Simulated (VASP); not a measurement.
# LuAl3 in VASP: a series of runs, part 2 of 2

VASP 6.6.1. The steps go on from the part before.

## Step 4: Single point, PBEsol

This run uses another cell than the first one, of 17.83 Å³/atom.

Input file INCAR:

```
SYSTEM = LuAl3
PREC = Accurate
ENCUT = 600
EDIFF = 1E-6
ISMEAR = 0
SIGMA = 0.05
LREAL = .False.
LASPH = .True.
NELM = 120
ALGO = Normal
ISIF = 2
LWAVE = .False.
LCHARG = .True.
GGA = PS
LELF = .True.
LVHAR = .True.
NBANDS = 25
GGA_COMPAT = .False.
```

Input file KPOINTS:

```
Automatic mesh
0
Gamma
  8 8 8
  0 0 0
```

Input file POSCAR:

```
LuAl3
1.0
    4.1469057711     -0.0207345289      0.0000000000
   -0.0207345289      4.1469057711      0.0000000000
    0.0000000000      0.0000000000      4.1469057711
Lu Al
1 3
Direct
    0.0000000000      0.0000000000      0.0000000000
    0.0000000000      0.5000000000      0.5000000000
    0.5000000000      0.5000000000      0.0000000000
    0.5000000000      0.0000000000      0.5000000000
```

Potentials or basis: VASP PAW PBE potentials, release 64 (Lu, Al).

Run with:

```bash
$ cat potpaw_PBE.64/Lu/POTCAR potpaw_PBE.64/Al/POTCAR > POTCAR
$ mpirun -np 1 vasp_std > vasp.out
```

OUTCAR:

```text
SYSTEM = LuAl3
   PREC = Accurate
   ENCUT = 600
   EDIFF = 1E-6
   ISMEAR = 0
   LREAL = .False.
   LASPH = .True.
   NELM = 120
   ISIF = 2
   GGA = PS

 ion  position               nearest neighbor table
   1  0.000  0.000  0.000-   3 2.92   3 2.92   4 2.93   2 2.93   4 2.93   2 2.93   2 2.93   4 2.93
                             4 2.93   2 2.93   3 2.95   3 2.95
   2  0.000  0.500  0.500-   4 2.92   4 2.92   1 2.93   1 2.93   3 2.93   1 2.93   1 2.93   3 2.93
                             3 2.93   3 2.93   4 2.95   4 2.95
   3  0.500  0.500  0.000-   1 2.92   1 2.92   4 2.93   2 2.93   4 2.93   4 2.93   4 2.93   2 2.93
                             2 2.93   2 2.93   1 2.95   1 2.95
   4  0.500  0.000  0.500-   2 2.92   2 2.92   3 2.93   1 2.93   3 2.93   3 2.93   3 2.93   1 2.93
                             1 2.93   1 2.93   2 2.95   2 2.95

  LATTYP: Found a base centered orthorhombic cell.
 ALAT       =     5.8352873314
 B/A-ratio  =     1.0100502513
 C/A-ratio  =     0.7106600816

  Lattice vectors:

 A1 = (   4.1469057711,  -0.0207345289,   0.0000000000)
 A2 = (  -0.0207345289,   4.1469057711,   0.0000000000)
 A3 = (   0.0000000000,   0.0000000000,   4.1469057711)

Analysis of symmetry for initial positions (statically):
=====================================================================
 Subroutine PRICEL returns:
 Original cell was already a primitive cell.

 Routine SETGRP: Setting up the symmetry group for a
 base centered orthorhombic supercell.

 Subroutine GETGRP returns: Found  8 space group operations
 (whereof  8 operations were pure point group operations)
 out of a pool of  8 trial point group operations.

The static configuration has the point symmetry D_2h.

Analysis of symmetry for dynamics (positions and initial velocities):
=====================================================================
 Subroutine PRICEL returns:
 Original cell was already a primitive cell.

 Routine SETGRP: Setting up the symmetry group for a
 base centered orthorhombic supercell.

 Subroutine GETGRP returns: Found  8 space group operations
[... 129 lines left out ...]
  Fermi-wavevector in a.u.,A,eV,Ry     =   1.278931  2.416830 22.254581  1.635666
  Thomas-Fermi vector in A             =   2.411446
   LORBIT       =      0    0 simple, 1 ext, 2 COOP (PROOUT), +10 PAW based schemes
   GGA     = PS    functional components
   LHFCALC =     F    Hartree Fock is set to
   AEXX    =    0.0000 exact exchange contribution
   IVDW    =     0    specifies the selected vdW correction
   LEPSILON=     F    determine dielectric tensor
   LRPA    =     F    only Hartree local field effects (RPA)
 non-spin polarized calculation
 Gauss-broadening in eV      SIGMA  =   0.05
  energy-cutoff  :      600.00
  volume of cell :       71.31
 maximum number of plane-waves:      2403
 NGX is ok and might be reduce to    36
   NGX = 17   NGY = 17   NGZ = 17

 number of electron      34.0000010 magnetization

 Free energy of the ion-electron system (eV)
  ---------------------------------------------------
  ext. energy  EPLUGINS =         0.00000000
  ---------------------------------------------------
  free energy    TOTEN  =       -18.94615328 eV

  energy without entropy =      -18.94282256  energy(sigma->0) =      -18.94448792

 E-fermi :   6.4477     XC(G=0): -10.8735

 val. band max:        6.4474533416   @ k =   0.2500   0.1250   0.1250
 cond. band min:       6.4490260104   @ k =  -0.3750   0.2500   0.0000
 fundamental gap:      0.0015726688
 Fermi energy:         6.4477414990

 k-point     1 :       0.0000    0.0000    0.0000
  band No.  band energies     occupation
      1     -49.1848      2.00000
      2     -19.9255      2.00000
      3     -19.9237      2.00000
      4     -19.9226      2.00000
      5      -3.5736      2.00000
      6       1.8096      2.00000
[... 661 lines left out ...]
     24      11.8392      0.00000
     25      12.2871      0.00000

 [... further k-points ...]

------------------------ aborting loop because EDIFF is reached ----------------------------------------

  FORCE on cell =-STRESS in cart. coord.  units (eV):
  Direction    XX          YY          ZZ          XY          YZ          ZX
  --------------------------------------------------------------------------------------
  -------------------------------------------------------------------------------------
  Total        0.1446573      0.1446573      0.1119456      0.2856187      0.0000000      0.0000000
  in kB        3.2500453      3.2500453      2.5151047      6.4170512      0.0000000      0.0000000
  external PRESSURE =       3.0050651 kB  Pullay stress =       0.0000000 kB

 VOLUME and BASIS-vectors are now :
 -----------------------------------------------------------------------------
  energy-cutoff  :      600.00
  volume of cell :       71.31
      direct lattice vectors                 reciprocal lattice vectors
     4.146905771 -0.020734529  0.000000000     0.241149680  0.001205748  0.000000000
    -0.020734529  4.146905771  0.000000000     0.001205748  0.241149680  0.000000000
     0.000000000  0.000000000  4.146905771     0.000000000  0.000000000  0.241143651

 POSITION                                       TOTAL-FORCE (eV/Angst)
 -----------------------------------------------------------------------------------
      0.00000      0.00000      0.00000        -0.000000      0.000000      0.000000
     -0.01037      2.07345      2.07345        -0.000000      0.000000      0.000000
      2.06309      2.06309      0.00000         0.000000      0.000000      0.000000
      2.07345     -0.01037      2.07345        -0.000000      0.000000      0.000000
 -----------------------------------------------------------------------------------
    total drift:                               -0.000000     -0.000000     -0.000000

  FREE ENERGIE OF THE ION-ELECTRON SYSTEM (eV)
  ---------------------------------------------------
  free  energy   TOTEN  =       -18.9461532780 eV

  energy  without entropy=      -18.9428225576  energy(sigma->0) =      -18.94448792
```

OSZICAR:

```text
N       E                     dE             d eps       ncg     rms          rms(c)
DAV:   1     0.148640397883E+03    0.14864E+03   -0.14476E+04  7276   0.411E+03
DAV:   2    -0.597671516233E+01   -0.15462E+03   -0.14752E+03  6035   0.464E+02
DAV:   3    -0.187251697752E+02   -0.12748E+02   -0.12433E+02  6266   0.837E+01
DAV:   4    -0.192518420430E+02   -0.52667E+00   -0.52370E+00  7692   0.149E+01
DAV:   5    -0.192655622945E+02   -0.13720E-01   -0.13714E-01  6913   0.235E+00    0.573E+00
DAV:   6    -0.190203596948E+02    0.24520E+00   -0.52811E-01  7427   0.215E+01    0.285E+00
DAV:   7    -0.189534694720E+02    0.66890E-01   -0.14403E-01  7885   0.413E+00    0.684E-01
DAV:   8    -0.189473321750E+02    0.61373E-02   -0.11445E-02  8837   0.129E+00    0.216E-01
DAV:   9    -0.189461755575E+02    0.11566E-02   -0.28839E-03  8527   0.477E-01    0.912E-02
DAV:  10    -0.189461628376E+02    0.12720E-04   -0.64363E-04  7861   0.499E-01    0.497E-02
DAV:  11    -0.189461530645E+02    0.97731E-05   -0.52541E-05  7976   0.175E-01    0.145E-02
DAV:  12    -0.189461531204E+02   -0.55919E-07   -0.10607E-05  8256   0.624E-02    0.778E-03
DAV:  13    -0.189461532780E+02   -0.15762E-06   -0.30742E-06  6312   0.281E-02
   1 F= -.18946153E+02 E0= -.18944488E+02  d E =-.333072E-02
```

Wall time 2 min (1 thread of AMD EPYC 9R45 (Zen 5), shared host); peak memory 0.34 GiB.

What came out:

| Quantity | Value |
| --- | --- |
| Free energy | -18.9462 eV |
| Pressure | 0.3 GPa |
| Band gap on the k mesh | zero (bands 17 and 18 overlap by 3.18 eV) |

Stress tensor (GPa, compression positive):
```
0.33 0.64 0.00
0.64 0.33 0.00
0.00 0.00 0.25
```

Levels at points of the mesh, in eV from the Fermi level:
| k point | band 13 | band 14 | band 15 | band 16 | band 17 | band 18 | band 19 | band 20 | band 21 | band 22 |
| --- | --- | --- | --- | --- | --- | --- | --- | --- | --- | --- |
| (0.00, 0.00, 0.00) | -2.94 | -2.94 | -1.63 | -1.60 | -1.57 | 1.02 | 1.82 | 1.82 | 1.83 | 4.83 |
| (0.50, 0.00, 0.00) | -4.60 | -1.88 | -1.88 | -1.72 | 0.56 | 1.22 | 1.22 | 1.52 | 2.41 | 2.81 |
| (0.50, 0.50, 0.00) | -4.60 | -4.59 | -4.58 | -0.67 | -0.62 | 1.14 | 1.51 | 2.62 | 3.26 | 3.36 |
| (0.00, 0.00, 0.50) | -4.60 | -1.89 | -1.86 | -1.72 | 0.57 | 1.20 | 1.24 | 1.52 | 2.40 | 2.82 |
| (0.50, 0.00, 0.50) | -4.60 | -4.59 | -4.59 | -0.65 | -0.65 | 1.14 | 1.51 | 2.62 | 3.31 | 3.31 |
| (0.50, 0.50, 0.50) | -4.61 | -4.61 | -4.10 | -2.61 | -2.57 | -2.53 | 0.36 | 4.14 | 4.14 | 6.17 |

Caveat: the PAW data sets were made with another functional, which shifts forces and pressure a little; spin-orbit coupling is left out, which moves the levels of the heavy elements.

## Step 5: The runs side by side

```csv
cell,gap on the mesh (eV),pressure (GPa)
"a = 4.174 Å, 4 atoms",none,-1.4
"a = 4.201 Å, 4 atoms",none,-2.9
"a = 4.147 Å, angles 90.0, 90.0, 90.6°, 4 atoms",none,0.3
```

Alike in all rows: task single point; level PBEsol; potentials or basis VASP PAW PBE potentials, release 64 (Lu, Al); no spin polarisation; k mesh 8 × 8 × 8; cutoff (eV) 600; smearing gaussian 0.05 eV.

Caveats: the PAW data sets were made with another functional, which shifts forces and pressure a little; spin-orbit coupling is left out, which moves the levels of the heavy elements.

Total energies depend on the potentials used, so only differences within one code and one set of settings carry meaning.
